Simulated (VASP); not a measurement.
# SrCa (P1) in VASP: electric field gradients with LDA

Aim: the electric field gradients of SrCa with LDA.

Everything below comes from runs of VASP 6.6.1. Logs are shortened: lines on timing, memory, paths and dates and some standing lists are left out, and cuts for length are marked.

## (1) The cell of the first run

The typed cell holds 12 atoms: a = 7.951 Å, b = 8.290 Å, c = 10.713 Å, α = 67.24°, β = 70.20°, γ = 74.89°.

## (2) Electric field gradients, LDA

Input file INCAR:

```
SYSTEM = SrCa
ALGO     = Normal         ! electronic algorithm
EDIFF    = 1E-8           ! SCF threshold, eV
ENCUT    = 520            ! plane-wave cutoff, eV
ISIF     = 2              ! what is computed and relaxed
ISMEAR   = -1             ! smearing method
KPAR     = 4            
LASPH    = .TRUE.         ! aspherical terms in the spheres
LCHARG   = .FALSE.        ! write CHGCAR
LEFG     = .TRUE.       
LREAL    = .FALSE.        ! projectors in reciprocal space
LWAVE    = .FALSE.        ! write WAVECAR
NBANDS   = 72             ! bands
NELM     = 100            ! most SCF steps
PREC     = Accurate       ! precision mode
SIGMA    = 0.05           ! smearing width, eV
```

Input file KPOINTS:

```
k-points
0
G
  4 4 4
  0 0 0
```

Input file POSCAR:

```
SrCa
1.0
   -2.0725000000      3.5896752987     -6.7850000000
    4.1450000000      7.1793505974      0.0000000000
    8.2900000000      0.0000000000     -6.7850000000
Ca Sr
6 6
Direct
    0.3867040319      0.4705010946      0.8612500315
    0.3863196278      0.9768379654      0.8571230080
    0.9497583713      0.3541952957      0.8081770968
    0.9504287749      0.8623519537      0.8083031931
    0.6095159727      0.0343227180      0.1292754242
    0.2754844629      0.1909928512      0.4781290628
    0.0545654491      0.6431132213      0.1882324561
    0.7164877995      0.8051632881      0.5360837153
    0.0635509495      0.1406589599      0.1864576542
    0.7244136315      0.2987473820      0.5372748003
    0.6080279588      0.5302907845      0.1306281202
    0.2747429700      0.6928244855      0.4790654374
```

Potentials or basis: VASP PAW LDA potentials, release 64 (Ca_sv, Sr_sv).

Launch:

```sh
> cat potpaw_LDA.64/Ca_sv/POTCAR potpaw_LDA.64/Sr_sv/POTCAR > POTCAR
> mpirun -np 4 vasp_std > vasp.out
```

OUTCAR:

```text
SYSTEM = SrCa
   EDIFF = 1E-8
   ENCUT = 520
   ISIF = 2
   ISMEAR = -1
   LASPH = .TRUE.
   LREAL = .FALSE.
   NELM = 100
   PREC = Accurate

 ion  position               nearest neighbor table
   1  0.387  0.471  0.861-   9 4.05  11 4.08  12 4.09  10 4.10   8 4.10   7 4.11
   2  0.386  0.977  0.857-   8 4.06  10 4.06   9 4.08   7 4.13  11 4.14
   3  0.950  0.354  0.808-   9 4.06  10 4.10  11 4.11  12 4.12
   4  0.950  0.862  0.808-   7 4.04  10 4.09  12 4.10  11 4.13
   5  0.610  0.034  0.129-   9 4.08  11 4.11
   6  0.275  0.191  0.478-  10 4.11   8 4.12  12 4.13
   7  0.055  0.643  0.188-   4 4.04   1 4.11   2 4.13  11 4.13   9 4.14   9 4.15  11 4.19  12 4.24
                            10 4.24   8 4.26
   8  0.716  0.805  0.536-   2 4.06   1 4.10  10 4.11   6 4.12  12 4.14  12 4.17  10 4.18   7 4.26
                             9 4.28
   9  0.064  0.141  0.186-   1 4.05   3 4.06   5 4.08   2 4.08   7 4.14   7 4.15  12 4.21  11 4.22
                            10 4.27   8 4.28
  10  0.724  0.299  0.537-   2 4.06   4 4.09   1 4.10   3 4.10   6 4.11   8 4.11   8 4.18  12 4.21
                             7 4.24   9 4.27  11 4.34
  11  0.608  0.530  0.131-   1 4.08   3 4.11   5 4.11   7 4.13   4 4.13   2 4.14   7 4.19   9 4.22
                            12 4.25  10 4.34
  12  0.275  0.693  0.479-   1 4.09   4 4.10   3 4.12   6 4.13   8 4.14   8 4.17  10 4.21   9 4.21
                             7 4.24  11 4.25

  LATTYP: Found a triclinic cell.
 ALAT       =     7.9509276188
 B/A-ratio  =     2.2531449630
 C/A-ratio  =     2.9079967395
 COS(alpha) =     0.0015945485
 COS(beta)  =     0.5643447153
 COS(gamma) =     0.8056882600

  Lattice vectors:

 A1 = (  -2.0725000000,   3.5896752987,  -6.7850000000)
 A2 = (  -8.2900000000,  14.3587011948,  -6.7850000000)
 A3 = (  10.3625000000,  -3.5896752987, -20.3550000000)

Analysis of symmetry for initial positions (statically):
=====================================================================
 Subroutine PRICEL returns:
 Original cell was already a primitive cell.

 Routine SETGRP: Setting up the symmetry group for a
 triclinic supercell.

 Subroutine GETGRP returns: Found  1 space group operations
 (whereof  1 operations were pure point group operations)
 out of a pool of  2 trial point group operations.

The static configuration has the point symmetry C_1 .

Analysis of symmetry for dynamics (positions and initial velocities):
=====================================================================
 Subroutine PRICEL returns:
 Original cell was already a primitive cell.

 Routine SETGRP: Setting up the symmetry group for a
 triclinic supercell.

 Subroutine GETGRP returns: Found  1 space group operations
 (whereof  1 operations were pure point group operations)
 out of a pool of  2 trial point group operations.

The dynamic configuration has the point symmetry C_1 .

 Subroutine INISYM returns: Found  1 space group operations
 (whereof  1 operations are pure point group operations),
 and found     1 'primitive' translations

----------------------------------------------------------------------------------------

                                     Primitive cell

  volume of cell :     605.7324

  direct lattice vectors                    reciprocal lattice vectors
    -2.072500000  3.589675299 -6.785000000    -0.080418175  0.046429455 -0.098255957
     4.145000000  7.179350597  0.000000000     0.040209087  0.116073637  0.049127978
     8.290000000  0.000000000 -6.785000000     0.080418175 -0.046429455 -0.049127978

  length of vectors
     7.950927619  8.290000000 10.712624562     0.135192493  0.132300484  0.105053964

  position of ions in fractional coordinates (direct lattice)
     0.386704032  0.470501095  0.861250031
     0.386319628  0.976837965  0.857123008
     0.949758371  0.354195296  0.808177097
     0.950428775  0.862351954  0.808303193
     0.609515973  0.034322718  0.129275424
     0.275484463  0.190992851  0.478129063
     0.054565449  0.643113221  0.188232456
     0.716487800  0.805163288  0.536083715
     0.063550949  0.140658960  0.186457654
     0.724413631  0.298747382  0.537274800
     0.608027959  0.530290784  0.130628120
     0.274742970  0.692824485  0.479065437

  ion indices of the primitive-cell ions
   primitive index   ion index
                 1           1
                 2           2
                 3           3
[... 78 lines left out ...]
   LASPH  =      T    aspherical Exc in radial PAW
   ENCUT  =  520.0 eV  38.22 Ry    6.18 a.u.  14.78 15.41 19.92*2*pi/ulx,y,z
   NELM   =    100;   NELMIN=  2; NELMDL= -5     # of ELM steps
   EDIFF  = 0.1E-07   stopping-criterion for ELM
   LREAL  =      F    real-space projection
   EDIFFG = 0.1E-06   stopping-criterion for IOM
   NSW    =      0    number of steps for IOM
   IBRION =     -1    ionic relax: 0-MD 1-quasi-New 2-CG
   NFREE  =      0    steps in history (QN), initial steepest desc. (CG)
   ISIF   =      2    stress and relaxation
   ISYM   =      2    0-nonsym 1-usesym 2-fastsym
   POTIM  = 0.5000    time-step for ionic-motion
   TEBEG  =    0.0;   TEEND  =   0.0 temperature during run
   PSTRESS=    0.0 pullay stress
   NELECT =     120.0000    total number of electrons
   NUPDOWN=      -1.0000    fix difference up-down
   EMIN   =  10.00;   EMAX   =-10.00  energy-range for DOS
   EFERMI =   0.00;   METHOD = LEGACY
   ISMEAR =    -1;   SIGMA  =   0.05  broadening in eV -4-tet -1-fermi 0-gaus
   EFERMI_NEDOS =   21; number of points for ismear=-14 and -15
   IALGO  =     38    algorithm
   IMIX   =      4    mixing-type and parameters
     AMIX     =   0.40;   BMIX     =  1.00
     AMIX_MAG =   1.60;   BMIX_MAG =  1.00
  volume/ion in A,a.u.               =      50.48       340.64
  Fermi-wavevector in a.u.,A,eV,Ry     =   0.954351  1.803463 12.392004  0.910787
  Thomas-Fermi vector in A             =   2.083090
   LORBIT       =      0    0 simple, 1 ext, 2 COOP (PROOUT), +10 PAW based schemes
   GGA     = CA    functional components
   LHFCALC =     F    Hartree Fock is set to
   AEXX    =    0.0000 exact exchange contribution
   IVDW    =     0    specifies the selected vdW correction
   LEPSILON=     F    determine dielectric tensor
   LRPA    =     F    only Hartree local field effects (RPA)
 non-spin polarized calculation
  energy-cutoff  :      520.00
  volume of cell :      605.73
 maximum number of plane-waves:     16343
   NGX = 29   NGY = 31   NGZ = 39

 number of electron     120.0000002 magnetization

 Free energy of the ion-electron system (eV)
  ---------------------------------------------------
  ext. energy  EPLUGINS =         0.00000000
  ---------------------------------------------------
  free energy    TOTEN  =       -23.87575868 eV

  energy without entropy =      -23.76189577  energy(sigma->0) =      -23.81882723

 E-fermi :   1.4563     XC(G=0):  -7.6188

 val. band max:        1.4400664434   @ k =   0.0000   0.5000   0.5000
 cond. band min:       1.4575031945   @ k =   0.2500   0.2500   0.5000
 fundamental gap:      0.0174367511
 Fermi energy:         1.4563463045

 k-point     1 :       0.0000    0.0000    0.0000
  band No.  band energies     occupation
      1     -40.4935      2.00000
      2     -40.4841      2.00000
      3     -40.4553      2.00000
      4     -40.4524      2.00000
      5     -40.4293      2.00000
      6     -40.4268      2.00000
[... 1789 lines left out ...]
     71       2.2043      0.00000
     72       2.2653      0.00000

 [... further k-points ...]
[... 5 lines left out ...]
  --------------------------------------------------------------------------------------
  -------------------------------------------------------------------------------------
  Total       -7.2087562     -7.1460169     -7.1073643      0.0224443     -0.1725223      0.1198614
  in kB      -19.0673403    -18.9013931    -18.7991560      0.0593658     -0.4563258      0.3170363
  external PRESSURE =     -18.9226298 kB  Pullay stress =       0.0000000 kB

 VOLUME and BASIS-vectors are now :
 -----------------------------------------------------------------------------
  energy-cutoff  :      520.00
  volume of cell :      605.73
      direct lattice vectors                 reciprocal lattice vectors
    -2.072500000  3.589675299 -6.785000000    -0.080418175  0.046429455 -0.098255957
     4.145000000  7.179350597  0.000000000     0.040209087  0.116073637  0.049127978
     8.290000000  0.000000000 -6.785000000     0.080418175 -0.046429455 -0.049127978

 POSITION                                       TOTAL-FORCE (eV/Angst)
 -----------------------------------------------------------------------------------
      8.28855      4.76603     -8.46737        -0.000697     -0.002565      0.006819
     10.35390      8.39982     -8.43676         0.009197     -0.001163      0.006090
      6.19955      5.95222    -11.92759        -0.005620     -0.003481     -0.001613
      8.30552      9.60286    -11.93300        -0.003108      0.007481     -0.001576
     -0.04926      2.43438     -5.01270        -0.014370      0.003717      0.001882
      4.18441      2.36010     -5.11327         0.005930     -0.000645     -0.003526
      4.11306      4.81301     -1.64738         0.002205      0.000702     -0.000846
      6.29661      8.35251     -8.49870         0.002889     -0.004870     -0.004567
      1.99706      1.23797     -1.69631         0.004602     -0.003401     -0.000868
      4.19097      4.74522     -8.56056         0.006940      0.000236     -0.004058
      2.02082      5.98977     -5.01178        -0.005074      0.004851      0.003868
      6.27381      5.96027     -5.11459        -0.002892     -0.000863     -0.001604
 -----------------------------------------------------------------------------------
    total drift:                                0.000123      0.000220      0.000295

  FREE ENERGIE OF THE ION-ELECTRON SYSTEM (eV)
  ---------------------------------------------------
  free  energy   TOTEN  =       -23.8757586825 eV

  energy  without entropy=      -23.7618957747  energy(sigma->0) =      -23.81882723

 Electric field gradients (V/A^2)
---------------------------------------------------------------------
 ion       V_xx      V_yy      V_zz      V_xy      V_xz      V_yz
---------------------------------------------------------------------
   1       2.486     0.120    -2.606    -1.837    -2.483     0.364
   2       2.693     0.324    -3.017    -1.661     0.653     0.739
   3       1.615    -0.258    -1.357    -0.859    -1.877     1.002
   4       1.420    -0.096    -1.324    -1.052    -1.603     1.268
   5      -0.477     1.190    -0.713     1.640     0.570    -0.404
   6      -0.325     1.706    -1.382     1.826     0.983    -0.094
   7       0.975     3.205    -4.180     3.410     0.362    -3.253
   8       0.265     3.130    -3.395     3.814     2.577    -2.896
   9       1.357     4.646    -6.003     1.647     1.726     3.263
  10       1.727     4.057    -5.784     1.748    -2.130     2.989
  11       1.616    -2.402     0.786    -1.066     1.827    -0.745
  12       1.443    -1.322    -0.121    -0.814     1.080    -0.659
---------------------------------------------------------------------

 Electric field gradients after diagonalization (V/A^2)
 (convention: |V_zz| > |V_xx| > |V_yy|)
----------------------------------------------------------------------
 ion       V_xx      V_yy      V_zz     asymmetry (V_yy - V_xx)/ V_zz
----------------------------------------------------------------------
   1      -3.655    -0.652     4.306       0.697
   2      -3.350    -0.208     3.557       0.883
   3      -2.415    -0.567     2.982       0.620
   4      -2.349    -0.567     2.916       0.611
   5      -1.895    -0.302     2.196       0.725
   6      -2.302    -0.521     2.823       0.631
   7      -5.814    -0.460     6.274       0.853
   8       5.882     0.844    -6.726       0.749
   9       6.418     0.686    -7.105       0.807
  10       5.299     2.032    -7.331       0.446
  11      -2.697    -0.670     3.367       0.602
  12      -1.657    -0.630     2.287       0.449
----------------------------------------------------------------------

           NMR quadrupolar parameters

 Cq : quadrupolar parameter    Cq=e*Q*V_zz/h
 eta: asymmetry parameters     (V_yy - V_xx)/ V_zz
 Q  : nuclear electric quadrupole moment in mb (millibarn)
----------------------------------------------------------------------
 ion       Cq(MHz)       eta       Q (mb)
----------------------------------------------------------------------
   1       0.010       0.697       1.000
   2       0.009       0.883       1.000
   3       0.007       0.620       1.000
   4       0.007       0.611       1.000
   5       0.005       0.725       1.000
   6       0.007       0.631       1.000
   7       0.015       0.853       1.000
   8      -0.016       0.749       1.000
   9      -0.017       0.807       1.000
  10      -0.018       0.446       1.000
  11       0.008       0.602       1.000
  12       0.006       0.449       1.000
----------------------------------------------------------------------
```

Wall time 12 min (4 MPI ranks of Intel Xeon Platinum 8259CL at 2.50GHz (Skylake/Cascade Lake), shared host); peak memory 1.3 GiB.

What came out:

```
Free energy                             : -23.8758 eV
Pressure                                : -1.9 GPa
Largest force                           : 0.015 eV/Å
Band gap on the k mesh                  : zero (bands 60 and 61 overlap by 0.25 eV)
Largest electric field gradient by atom : Ca +4.3, +3.6, +3.0, +2.9, +2.2, +2.8; Sr +6.3, -6.7, -7.1, -7.3, +3.4, +2.3 V/Å²
```

Forces on the atoms (eV/Å):
```
Ca  -0.001 -0.003  0.007
Ca   0.009 -0.001  0.006
Ca  -0.006 -0.003 -0.002
Ca  -0.003  0.007 -0.002
Ca  -0.014  0.004  0.002
Ca   0.006 -0.001 -0.004
Sr   0.002  0.001 -0.001
Sr   0.003 -0.005 -0.005
Sr   0.005 -0.003 -0.001
Sr   0.007  0.000 -0.004
Sr  -0.005  0.005  0.004
Sr  -0.003 -0.001 -0.002
```

Levels at points of the mesh, in eV from the Fermi level:
```csv
k point,band 57,band 58,band 59,band 60,band 61,band 62,band 63,band 64
"(0.00, 0.00, 0.00)",-0.95,-0.57,-0.44,-0.41,-0.02,0.14,0.15,0.27
"(0.50, 0.00, 0.00)",-0.59,-0.57,-0.44,-0.41,0.13,0.13,0.15,0.25
"(0.00, 0.50, 0.00)",-0.74,-0.70,-0.31,-0.24,0.26,0.32,0.34,0.39
"(0.50, 0.50, 0.00)",-0.59,-0.52,-0.18,-0.05,0.15,0.25,0.26,0.32
"(0.00, 0.00, 0.50)",-0.75,-0.74,-0.15,-0.11,0.05,0.14,0.16,0.18
"(0.50, 0.00, 0.50)",-0.51,-0.39,-0.15,-0.11,0.10,0.15,0.21,0.23
"(0.00, 0.50, 0.50)",-0.36,-0.33,-0.09,-0.08,-0.02,-0.02,0.15,0.26
"(0.50, 0.50, 0.50)",-0.84,-0.77,0.21,0.22,0.22,0.23,0.24,0.25
```

Electric field gradients, principal values (V/Å²):
```tsv
atom	least	middle	greatest (by size)
1 Ca	-0.652	-3.655	4.306
2 Ca	-0.208	-3.350	3.557
3 Ca	-0.567	-2.415	2.982
4 Ca	-0.567	-2.349	2.916
5 Ca	-0.302	-1.895	2.196
6 Ca	-0.521	-2.302	2.823
7 Sr	-0.460	-5.814	6.274
8 Sr	0.844	5.882	-6.726
9 Sr	0.686	6.418	-7.105
10 Sr	2.032	5.299	-7.331
11 Sr	-0.670	-2.697	3.367
12 Sr	-0.630	-1.657	2.287
```

Caveat: without QUAD_EFG the Cq values of the log hold for a quadrupole moment of 1 mb, not for the nuclei.
